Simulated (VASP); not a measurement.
# Zr2Ta3O2 (Immm) in VASP: relaxation of cell and atoms with PBE

Aim: the relaxation of cell and atoms of Zr2Ta3O2 with PBE.

All numbers are computed with VASP 6.6.1; they aren't measurements. Logs are shortened: lines on timing, memory, paths and dates and some standing lists are left out, and cuts for length are marked.

## Step 1: The cell of the first run

Symmetry: Immm, No. 71, orthorhombic system. Conventional cell: a = 5.158 Å, b = 6.351 Å, c = 7.375 Å, α = 90.00°, β = 90.00°, γ = 90.00°. Zr (site symmetry m2m) has 2 O at 2.02 Å and 3 Ta at 2.03 to 2.04 Å and 1 Zr at 2.28 Å within 2.7 Å. Ta (site symmetry 2mm) has 1 Ta at 1.78 Å and 2 Zr at 2.04 Å and 2 O at 2.37 Å within 2.4 Å. Within 2.7 Å of Ta (site symmetry mmm) lie 2 Zr at 2.03 Å. Within 2.7 Å of O (site symmetry mm2) lie 2 Zr at 2.02 Å and 2 Ta at 2.37 Å.

The cell was generated, and may not be a known phase.

## Step 2: Relaxation of cell and atoms, PBE

The input, INCAR:

```
SYSTEM = Zr2Ta3O2
PREC = Accurate ; ENCUT = 600
EDIFF = 1E-7 ; ISMEAR = 0
SIGMA = 0.2 ; LREAL = .False.
LASPH = .True. ; NELM = 120
ALGO = Normal ; ISIF = 3
LWAVE = .False. ; LCHARG = .False.
GGA = PE ; IBRION = 2
NSW = 36 ; EDIFFG = -0.08
GGA_COMPAT = .False. ; NELMIN = 4
```

The input, KPOINTS:

```
Automatic mesh
0
Gamma
  4 4 4
  0 0 0
```

The input, POSCAR:

```
Zr2Ta3O2
1.0
   -2.5788318800      3.1754333900      3.6872640900
    2.5788318800     -3.1754333900      3.6872640900
    2.5788318800      3.1754333900     -3.6872640900
Zr Ta O
2 3 2
Direct
    0.6796660400      0.0000000000      0.6796660400
    0.3203339600      0.0000000000      0.3203339600
    0.5000000000      0.6725184800      0.1725184800
    0.5000000000      0.3274815200      0.8274815200
    0.0000000000      0.0000000000      0.0000000000
    0.2743962000      0.7743962000      0.5000000000
    0.7256038000      0.2256038000      0.5000000000
```

Potentials or basis: VASP PAW PBE potentials, release 64 (Zr_sv, Ta_pv, O).

Launch:

```
$ cat potpaw_PBE.64/Zr_sv/POTCAR potpaw_PBE.64/Ta_pv/POTCAR potpaw_PBE.64/O/POTCAR > POTCAR
$ mpirun -np 1 vasp_std > vasp.out
```

OUTCAR:

```text
SYSTEM = Zr2Ta3O2
   PREC = Accurate
   ENCUT = 600
   EDIFF = 1E-7
   ISMEAR = 0
   LREAL = .False.
   LASPH = .True.
   NELM = 120
   ISIF = 3
   GGA = PE
   IBRION = 2
   NSW = 36
   EDIFFG = -0.08
   NELMIN = 4

 ion  position               nearest neighbor table
   1  0.680  0.000  0.680-   7 2.02   6 2.02   5 2.03   4 2.04   3 2.04   2 2.28   3 3.65   4 3.65

   2  0.320  0.000  0.320-   6 2.02   7 2.02   5 2.03   3 2.04   4 2.04   1 2.28   3 3.65   4 3.65

   3  0.500  0.673  0.173-   4 1.78   2 2.04   1 2.04   7 2.37   6 2.37   4 3.38   5 3.60   5 3.60
                             2 3.65   1 3.65
   4  0.500  0.327  0.827-   3 1.78   1 2.04   2 2.04   6 2.37   7 2.37   3 3.38   5 3.60   5 3.60
                             1 3.65   2 3.65
   5  0.000  0.000  0.000-   1 2.03   2 2.03   3 3.60   4 3.60   4 3.60   3 3.60
   6  0.274  0.774  0.500-   2 2.02   1 2.02   4 2.37   3 2.37
   7  0.726  0.226  0.500-   1 2.02   2 2.02   3 2.37   4 2.37

 -----------------------------------------------------------------------------
|                                                                             |
|           W    W    AA    RRRRR   N    N  II  N    N   GGGG   !!!           |
|           W    W   A  A   R    R  NN   N  II  NN   N  G    G  !!!           |
|           W    W  A    A  R    R  N N  N  II  N N  N  G       !!!           |
|           W WW W  AAAAAA  RRRRR   N  N N  II  N  N N  G  GGG   !            |
|           WW  WW  A    A  R   R   N   NN  II  N   NN  G    G                |
|           W    W  A    A  R    R  N    N  II  N    N   GGGG   !!!           |
|                                                                             |
|     The distance between some ions is very small. Please check the          |
|     nearest-neighbor list in the OUTCAR file.                               |
|     I HOPE YOU KNOW WHAT YOU ARE DOING!                                     |
|                                                                             |
 -----------------------------------------------------------------------------

  LATTYP: Found a body centered orthorhombic cell.
 ALAT       =     5.1576637600
 B/A-ratio  =     1.2313456393
 C/A-ratio  =     1.4298194925

  Lattice vectors:

 A1 = (  -2.5788318800,   3.1754333900,   3.6872640900)
 A2 = (   2.5788318800,  -3.1754333900,   3.6872640900)
 A3 = (   2.5788318800,   3.1754333900,  -3.6872640900)

Analysis of symmetry for initial positions (statically):
=====================================================================
 Subroutine PRICEL returns:
 Original cell was already a primitive cell.

 Routine SETGRP: Setting up the symmetry group for a
 body centered orthorhombic supercell.

 Subroutine GETGRP returns: Found  8 space group operations
 (whereof  8 operations were pure point group operations)
 out of a pool of  8 trial point group operations.

The static configuration has the point symmetry D_2h.

Analysis of symmetry for dynamics (positions and initial velocities):
=====================================================================
 Subroutine PRICEL returns:
 Original cell was already a primitive cell.

 Routine SETGRP: Setting up the symmetry group for a
 body centered orthorhombic supercell.

 Subroutine GETGRP returns: Found  8 space group operations
 (whereof  8 operations were pure point group operations)
 out of a pool of  8 trial point group operations.

The dynamic configuration has the point symmetry D_2h.

 Subroutine INISYM returns: Found  8 space group operations
 (whereof  8 operations are pure point group operations),
 and found     1 'primitive' translations

----------------------------------------------------------------------------------------

                                     Primitive cell

  volume of cell :     120.7787

  direct lattice vectors                    reciprocal lattice vectors
    -2.578831880  3.175433390  3.687264090     0.000000000  0.157458822  0.135601896
     2.578831880 -3.175433390  3.687264090     0.193886233  0.000000000  0.135601896
     2.578831880  3.175433390 -3.687264090     0.193886233  0.157458822  0.000000000

  length of vectors
     5.507237742  5.507237742  5.507237742     0.207800757  0.236600392  0.249770199

  position of ions in fractional coordinates (direct lattice)
     0.679666040  0.000000000  0.679666040
     0.320333960  0.000000000  0.320333960
     0.500000000  0.672518480  0.172518480
     0.500000000  0.327481520  0.827481520
     0.000000000  0.000000000  0.000000000
     0.274396200  0.774396200  0.500000000
     0.725603800  0.225603800  0.500000000

  ion indices of the primitive-cell ions
   primitive index   ion index
                 1           1
                 2           2
                 3           3
                 4           4
                 5           5
                 6           6
                 7           7

----------------------------------------------------------------------------------------

 KPOINTS: Automatic mesh

Automatic generation of k-mesh.
 Grid dimensions read from file:
 generate k-points for:    4    4    4

 Generating k-lattice:

  Cartesian coordinates                     Fractional coordinates (reciprocal lattice)
     0.000000000  0.039364705  0.033900474     0.250000000 -0.000000000  0.000000000
     0.048471558  0.000000000  0.033900474     0.000000000  0.250000000  0.000000000
     0.048471558  0.039364705  0.000000000     0.000000000 -0.000000000  0.250000000

  Length of vectors
     0.051950189  0.059150098  0.062442550

  Shift w.r.t. Gamma in fractional coordinates (k-lattice)
     0.000000000  0.000000000  0.000000000

 Subroutine IBZKPT returns following result:
 ===========================================

 Found     18 irreducible k-points:

 Following reciprocal coordinates:
            Coordinates               Weight
  0.000000  0.000000  0.000000      1.000000
  0.250000  0.000000  0.000000      4.000000
  0.500000  0.000000  0.000000      2.000000
  0.000000  0.250000  0.000000      4.000000
  0.250000  0.250000  0.000000      8.000000
  0.500000  0.250000  0.000000      8.000000
[... 10 lines left out ...]
 -0.250000 -0.250000  0.250000      2.000000
  0.500000  0.500000  0.500000      1.000000
   k-points           NKPTS =     18   k-points in BZ     NKDIM =     18   number of bands    NBANDS=     41
   number of dos      NEDOS =    301   number of ions     NIONS =      7
   total plane-waves  NPLWV = 110592
   dimension x,y,z NGX =    48 NGY =   48 NGZ =   48
   dimension x,y,z NGXF=    96 NGYF=   96 NGZF=   96
   ions per type =               2   3   2
   NGX,Y,Z   is equivalent  to a cutoff of  14.49, 14.49, 14.49 a.u.
   NGXF,Y,Z  is equivalent  to a cutoff of  28.98, 28.98, 28.98 a.u.
 SYSTEM =  Zr2Ta3O2
   PREC   = accura    normal or accurate (medium, high low for compatibility)
   ISTART =      0    job   : 0-new  1-cont  2-samecut
   ICHARG =      2    charge: 1-file 2-atom 10-const
   ISPIN  =      1    spin polarized calculation?
   LNONCOLLINEAR =      F non collinear calculations
   LSORBIT =      F    spin-orbit coupling
   LASPH  =      T    aspherical Exc in radial PAW
   ENCUT  =  600.0 eV  44.10 Ry    6.64 a.u.  11.00 11.00 11.00*2*pi/ulx,y,z
   NELM   =    120;   NELMIN=  4; NELMDL= -5     # of ELM steps
   EDIFF  = 0.1E-06   stopping-criterion for ELM
   LREAL  =      F    real-space projection
   EDIFFG = -.8E-01   stopping-criterion for IOM
   NSW    =     36    number of steps for IOM
   IBRION =      2    ionic relax: 0-MD 1-quasi-New 2-CG
   NFREE  =      1    steps in history (QN), initial steepest desc. (CG)
   ISIF   =      3    stress and relaxation
   ISYM   =      2    0-nonsym 1-usesym 2-fastsym
   POTIM  = 0.5000    time-step for ionic-motion
   TEBEG  =    0.0;   TEEND  =   0.0 temperature during run
   PSTRESS=    0.0 pullay stress
   NELECT =      69.0000    total number of electrons
   NUPDOWN=      -1.0000    fix difference up-down
   EMIN   =  10.00;   EMAX   =-10.00  energy-range for DOS
   EFERMI =   0.00;   METHOD = LEGACY
   ISMEAR =     0;   SIGMA  =   0.20  broadening in eV -4-tet -1-fermi 0-gaus
   EFERMI_NEDOS =   21; number of points for ismear=-14 and -15
   IALGO  =     38    algorithm
   IMIX   =      4    mixing-type and parameters
     AMIX     =   0.40;   BMIX     =  1.00
     AMIX_MAG =   1.60;   BMIX_MAG =  1.00
  volume/ion in A,a.u.               =      17.25       116.44
  Fermi-wavevector in a.u.,A,eV,Ry     =   1.358400  2.567004 25.106169  1.845251
  Thomas-Fermi vector in A             =   2.485237
   LORBIT       =      0    0 simple, 1 ext, 2 COOP (PROOUT), +10 PAW based schemes
   GGA     = PE    functional components
   LHFCALC =     F    Hartree Fock is set to
   AEXX    =    0.0000 exact exchange contribution
   IVDW    =     0    specifies the selected vdW correction
   LEPSILON=     F    determine dielectric tensor
   LRPA    =     F    only Hartree local field effects (RPA)
 conjugate gradient relaxation of ions
 non-spin polarized calculation
 Gauss-broadening in eV      SIGMA  =   0.20
  energy-cutoff  :      600.00
  volume of cell :      120.78
 maximum number of plane-waves:      4051
 NGX is ok and might be reduce to    48
   NGX = 21   NGY = 21   NGZ = 21

--------------------------------------- Ionic step        1  -------------------------------------------

 number of electron      69.0000001 magnetization

 Free energy of the ion-electron system (eV)
  ---------------------------------------------------
  ext. energy  EPLUGINS =         0.00000000
  ---------------------------------------------------
  free energy    TOTEN  =       -26.54407891 eV

  energy without entropy =      -26.46933193  energy(sigma->0) =      -26.50670542

------------------------ aborting loop because EDIFF is reached ----------------------------------------

  FORCE on cell =-STRESS in cart. coord.  units (eV):
  Direction    XX          YY          ZZ          XY          YZ          ZX
  --------------------------------------------------------------------------------------
  -------------------------------------------------------------------------------------
  Total      144.4395786    108.0420729      4.0162802      0.0000000      0.0000000      0.0000000
  in kB     1916.0486078   1433.2211805     53.2775583      0.0000000      0.0000000      0.0000000
  external PRESSURE =    1134.1824489 kB  Pullay stress =       0.0000000 kB
[... 28 lines left out ...]
--------------------------------------- Ionic step        2  -------------------------------------------

 number of electron      69.0000019 magnetization

 E-fermi :  -1.0803     XC(G=0):  -6.0049

 val. band max:       -1.0819079361   @ k =   0.2500   0.5000   0.0000
 cond. band min:      -1.0693294786   @ k =   0.0000   0.2500   0.0000
 fundamental gap:      0.0125784575
 Fermi energy:        -1.0802675479

 k-point     1 :       0.0000    0.0000    0.0000
  band No.  band energies     occupation
      1     -51.1112      2.00000
      2     -51.1065      2.00000
      3     -37.4694      2.00000
      4     -37.4600      2.00000
      5     -37.3867      2.00000
      6     -37.3863      2.00000
[... 856 lines left out ...]
  FREE ENERGIE OF THE ION-ELECTRON SYSTEM (eV)
  ---------------------------------------------------
  free  energy   TOTEN  =       -47.1739187556 eV

  energy  without entropy=      -46.9102890017  energy(sigma->0) =      -47.04210388

 E-fermi :   4.3340     XC(G=0):  -9.9095

 val. band max:        4.3166822000   @ k =   0.0000   0.2500   0.0000
 cond. band min:       4.3415833072   @ k =  -0.2500   0.2500   0.2500
 fundamental gap:      0.0249011072
 Fermi energy:         4.3340373154

 k-point     1 :       0.0000    0.0000    0.0000
  band No.  band energies     occupation
      1     -44.7825      2.00000
      2     -44.7803      2.00000
      3     -31.3489      2.00000
      4     -30.5301      2.00000
      5     -30.3696      2.00000
      6     -30.2991      2.00000
[... 781 lines left out ...]
     40       6.4077      0.00000
     41       6.7383      0.00000

 E-fermi :   3.5455     XC(G=0):  -9.4468

 val. band max:        3.5111442506   @ k =   0.0000   0.5000   0.0000
 cond. band min:       3.5696243977   @ k =   0.0000   0.0000   0.0000
 fundamental gap:      0.0584801471
 Fermi energy:         3.5455189848

 k-point     1 :       0.0000    0.0000    0.0000
  band No.  band energies     occupation
      1     -45.5819      2.00000
      2     -45.5810      2.00000
      3     -31.7899      2.00000
      4     -31.4185      2.00000
      5     -31.3750      2.00000
      6     -31.2506      2.00000
[... 781 lines left out ...]
     40       5.1318      0.00000
     41       5.6832      0.00000

[... ionic steps 4 to 18 ...]

--------------------------------------- Ionic step       19  -------------------------------------------

 number of electron      69.0000004 magnetization

------------------------ aborting loop because EDIFF is reached ----------------------------------------
[... 77 lines left out ...]
--------------------------------------- Ionic step       21  -------------------------------------------

 number of electron      69.0000004 magnetization

 Free energy of the ion-electron system (eV)
  ---------------------------------------------------
  ext. energy  EPLUGINS =         0.00000000
  ---------------------------------------------------
  free energy    TOTEN  =       -60.68842043 eV

  energy without entropy =      -60.56806625  energy(sigma->0) =      -60.62824334

 E-fermi :   4.9832     XC(G=0): -10.6163

 val. band max:        4.9815428785   @ k =  -0.2500  -0.2500   0.2500
 cond. band min:       4.9911111473   @ k =   0.5000   0.0000   0.0000
 fundamental gap:      0.0095682688
 Fermi energy:         4.9831556423

 k-point     1 :       0.0000    0.0000    0.0000
  band No.  band energies     occupation
      1     -44.0198      2.00000
      2     -44.0187      2.00000
      3     -29.8049      2.00000
      4     -29.7229      2.00000
      5     -29.4781      2.00000
      6     -29.4014      2.00000
[... 815 lines left out ...]
  FREE ENERGIE OF THE ION-ELECTRON SYSTEM (eV)
  ---------------------------------------------------
  free  energy   TOTEN  =       -60.6884204324 eV

  energy  without entropy=      -60.5680662487  energy(sigma->0) =      -60.62824334

 reached required accuracy - stopping structural energy minimisation
```

Wall time 83 min (1 thread of Oxide Virtual Turin-like, shared host); peak memory 0.38 GiB.

What came out:

```yaml
Free_energy: -60.6884 eV
Relaxed_volume: 20.05 Å³/atom
Relaxed_cell: a = 6.164 Å, b = 6.164 Å, c = 6.164 Å, α = 117.86°, β = 79.51°, γ = 135.62°
Space_group_after_relaxing_to_0.1_Å: Immm (No. 71)
Pressure_after_relaxing: 0.2 GPa
Largest_force_after_relaxing: 0.070 eV/Å
Band_gap_on_the_k_mesh: zero (an odd number of electrons rules out a gap without spin polarisation)
```

Forces in eV/Å, atoms in the order of the input:
```
Zr   0.000  0.057  0.000
Zr   0.000 -0.057  0.000
Ta   0.070  0.000  0.000
Ta  -0.070  0.000  0.000
Ta   0.000  0.000  0.000
O    0.000  0.000 -0.049
O    0.000  0.000  0.049
```

Final structure:
```yaml
crystal:
  lattice:
    - [-3.18110, 4.73869, 2.32788]
    - [3.18110, -4.73869, 2.32788]
    - [3.18110, 4.73869, -2.32788]
  atoms:
    - { symbol: Zr, position: [0.73189, 0.00000, 0.73189] }
    - { symbol: Zr, position: [0.26811, 0.00000, 0.26811] }
    - { symbol: Ta, position: [0.50000, 0.73076, 0.23076] }
    - { symbol: Ta, position: [0.50000, 0.26924, 0.76924] }
    - { symbol: Ta, position: [0.00000, 0.00000, 0.00000] }
    - { symbol: O, position: [0.25571, 0.75571, 0.50000] }
    - { symbol: O, position: [0.74429, 0.24429, 0.50000] }
```

Levels at points of the mesh, in eV from the Fermi level:
| k point | band 31 | band 32 | band 33 | band 34 | band 35 | band 36 | band 37 | band 38 |
| --- | --- | --- | --- | --- | --- | --- | --- | --- |
| (0.00, 0.00, 0.00) | -0.75 | -0.59 | -0.49 | -0.47 | 0.10 | 0.34 | 0.54 | 0.79 |
| (0.50, 0.00, 0.00) | -0.73 | -0.63 | -0.51 | -0.18 | 0.01 | 0.40 | 0.56 | 1.40 |
| (0.00, 0.50, 0.00) | -1.18 | -0.88 | -0.43 | -0.23 | 0.36 | 0.45 | 0.98 | 1.20 |
| (0.50, 0.50, 0.00) | -1.02 | -0.96 | -0.27 | -0.18 | 0.13 | 0.30 | 0.49 | 1.02 |
| (0.50, 0.50, 0.50) | -1.03 | -0.88 | -0.62 | -0.38 | -0.17 | 0.06 | 0.50 | 0.80 |

Caveat: the k points lie up to 0.38 Å⁻¹ apart in the final cell, too coarse for converged energies and pressures of a metal; the volume moved by over 15 % at a fixed basis, so the end points are rough; spin-orbit coupling is left out, which moves the levels of the heavy elements; the relaxation stopped at a loose force limit of 0.08 eV/Å, so its end isn't a converged minimum.
